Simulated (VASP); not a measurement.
Method: PBE GGA, VASP's PBE PAW potentials (set 64) (plane waves; VASP).

VASP input:

INCAR:
```
SYSTEM = Al16CO
PREC = Normal
ENCUT = 400
EDIFF = 1E-6
NELM = 100
ALGO = Normal
LREAL = .FALSE.
LASPH = .TRUE.
ISMEAR = 1
SIGMA = 0.1
GGA = PE
LWAVE = .FALSE.
LCHARG = .FALSE.
NELMIN = 4
LDIPOL = .TRUE.
IDIPOL = 3
DIPOL = 0.5 0.5 0.5
LVHAR = .TRUE.
LORBIT = 11
```

POSCAR:
```
Al16CO
1
    5.7074358799     0.0000000000     0.0000000000
    0.0000000000     5.7074358799     0.0000000000
    0.0000000000     0.0000000000    20.0044478393
Al C O
16 1 1
Direct
  0.2500000000   0.2500000000   0.3405654636
  0.7500000000   0.2500000000   0.3401254050
  0.2500000000   0.7500000000   0.3401254050
  0.7500000000   0.7500000000   0.3433790997
  0.0014374238   0.0014374238   0.4456400060
  0.4985625762   0.0014374238   0.4456400060
  0.0014374238   0.4985625762   0.4456400060
  0.4985625762   0.4985625762   0.4456400060
  0.2500000000   0.2500000000   0.5507277941
  0.7500000000   0.2500000000   0.5517046623
  0.2500000000   0.7500000000   0.5517046623
  0.7500000000   0.7500000000   0.5492899963
  0.9979352620   0.9979352620   0.6568715698
  0.5020647380   0.9979352620   0.6568715698
  0.9979352620   0.5020647380   0.6568715698
  0.5020647380   0.5020647380   0.6568715698
  0.2500000000   0.2500000000   0.7200563819
  0.2500000000   0.2500000000   0.7804318268
```

KPOINTS:
```
Automatic
0
G
 5 5 1
0 0 0
```

POTCAR, in this order: Al C O (PBE.64 set). Program: vasp_std. Read from the step before: WAVECAR.

The resulting files:

File OSZICAR:
```
       N       E                     dE             d eps       ncg     rms          rms(c)
DAV:   1    -0.712679385332E+02   -0.71268E+02   -0.53649E-04   538   0.114E-01    0.418E-02
DAV:   2    -0.712704067765E+02   -0.24682E-02   -0.98269E-03   561   0.493E-01    0.159E-01
DAV:   3    -0.712676691499E+02    0.27376E-02   -0.58019E-03   636   0.384E-01    0.645E-03
DAV:   4    -0.712677012864E+02   -0.32137E-04   -0.84550E-05   593   0.213E-02    0.168E-03
DAV:   5    -0.712677021872E+02   -0.90076E-06   -0.23418E-06   466   0.554E-03
   1 F= -.71267702E+02 E0= -.71267483E+02  d E =-.658023E-03
```

### OUTCAR
```
------------------------ aborting loop because EDIFF is reached ----------------------------------------
  FORCE on cell =-STRESS in cart. coord.  units (eV):
  Direction    XX          YY          ZZ          XY          YZ          ZX
  --------------------------------------------------------------------------------------
  Total      -11.1565195    -11.1565195     -0.9394621      0.0000000      0.0000000      0.0000000
  in kB      -27.4303064    -27.4303064     -2.3098362      0.0000000      0.0000000      0.0000000
  external PRESSURE =     -19.0568163 kB  Pullay stress =       0.0000000 kB
  volume of cell :      651.64
      direct lattice vectors                 reciprocal lattice vectors
     5.707435880  0.000000000  0.000000000     0.175210028  0.000000000  0.000000000
     0.000000000  5.707435880  0.000000000     0.000000000  0.175210028  0.000000000
     0.000000000  0.000000000 20.004447839     0.000000000  0.000000000  0.049988883
 POSITION                                       TOTAL-FORCE (eV/Angst)
 -----------------------------------------------------------------------------------
      1.42686      1.42686      6.81282         0.000000      0.000000      0.002716
      4.28058      1.42686      6.80402        -0.000000      0.000000      0.005429
      1.42686      4.28058      6.80402         0.000000      0.000000      0.005429
      4.28058      4.28058      6.86911        -0.000000      0.000000     -0.018825
      0.00820      0.00820      8.91478         0.007500      0.007500      0.008524
      2.84551      0.00820      8.91478        -0.007500      0.007500      0.008524
      0.00820      2.84551      8.91478         0.007500     -0.007500      0.008524
      2.84551      2.84551      8.91478        -0.007500     -0.007500      0.008524
      1.42686      1.42686     11.01701         0.000000      0.000000     -0.024603
      4.28058      1.42686     11.03655         0.000000      0.000000      0.015952
      1.42686      4.28058     11.03655        -0.000000      0.000000      0.015952
      4.28058      4.28058     10.98824         0.000000      0.000000      0.013717
      5.69565      5.69565     13.14035        -0.005189     -0.005189     -0.001984
      2.86550      5.69565     13.14035         0.005189     -0.005189     -0.001984
      5.69565      2.86550     13.14035        -0.005189      0.005189     -0.001984
      2.86550      2.86550     13.14035         0.005189      0.005189     -0.001984
      1.42686      1.42686     14.40433        -0.000000     -0.000000     -0.023316
      1.42686      1.42686     15.61211         0.000000      0.000000     -0.018611
 -----------------------------------------------------------------------------------
    total drift:                                0.000000      0.000000     -0.004721
  FREE ENERGIE OF THE ION-ELECTRON SYSTEM (eV)
  ---------------------------------------------------
  free  energy   TOTEN  =       -71.2677021872 eV

  energy  without entropy=      -71.2670441647  energy(sigma->0) =      -71.26748285

 total charge

# of ion       s       p       d       tot
------------------------------------------
    1        0.473   0.289   0.000   0.762
    2        0.476   0.281   0.000   0.756
    3        0.476   0.281   0.000   0.756
    4        0.466   0.296   0.000   0.762
    5        0.431   0.329   0.000   0.760
    6        0.431   0.329   0.000   0.760
    7        0.431   0.329   0.000   0.760
    8        0.431   0.329   0.000   0.760
    9        0.426   0.338   0.000   0.764
   10        0.435   0.320   0.000   0.755
   11        0.435   0.320   0.000   0.755
   12        0.439   0.325   0.000   0.764
   13        0.458   0.294   0.000   0.752
   14        0.458   0.294   0.000   0.752
   15        0.458   0.294   0.000   0.752
   16        0.458   0.294   0.000   0.752
   17        0.919   1.515   0.000   2.435
   18        1.630   3.509   0.000   5.139
--------------------------------------------------
tot          9.731   9.964   0.000  19.696
```
(Selected blocks of OUTCAR.)

OUTCAR:
```
 val. band max:        0.7309781476   @ k =   0.4000   0.0000   0.0000

 cond. band min:       0.8090280281   @ k =   0.2000   0.2000   0.0000


 Fermi energy:         0.8035943488

 k-point     1 :       0.0000    0.0000    0.0000
  band No.  band energies     occupation
      1     -21.8069      2.00000
      2      -9.8568      2.00000
      3      -9.1642      2.00000
      4      -7.9577      2.00000
      5      -6.3726      2.00000
      6      -5.6923      2.00000
      7      -5.6923      2.00000
      8      -5.4378      2.00000
      9      -5.2079      2.00000
     10      -5.0912      2.00000
     11      -5.0912      2.00000
     12      -4.9302      2.00000
     13      -3.9638      2.00000
     14      -3.8384      2.00000
     15      -3.8384      2.00000
     16      -3.8352      2.00000
     17      -2.9349      2.00000
     18      -2.0168      2.00000
     19      -1.9960      2.00000
     20      -1.9960      2.00000
     21      -1.6236      2.00000
     22      -1.4859      2.00000
     23      -1.4859      2.00000
     24      -0.6572      2.00000
     25      -0.3880      2.00000
     26      -0.3880      2.00000
     27      -0.1284      2.00000
     28      -0.1049      2.00000
     29       0.3596      2.00000
     30       0.3596      2.00000
     31       0.6034      2.01588
     32       1.0527     -0.00241
     33       1.1713     -0.00000
     34       1.3416     -0.00000
     35       1.3416     -0.00000
     36       1.6745     -0.00000
     37       2.1078     -0.00000
     38       2.6140     -0.00000
     39       2.6140     -0.00000

 k-point     2 :       0.2000    0.0000    0.0000
  band No.  band energies     occupation
      1     -21.8067      2.00000
      2      -9.7091      2.00000
      3      -9.0658      2.00000
      4      -7.8589      2.00000
      5      -6.8216      2.00000
      6      -6.2727      2.00000
      7      -5.8934      2.00000
      8      -5.6456      2.00000
      9      -5.2818      2.00000
...
```

At this cut-off the stress carries a Pulay error, which pulls relaxed volumes low.

The cell is a thin slab with vacuum, built from Al (fcc): (100) face, CO adsorbed.
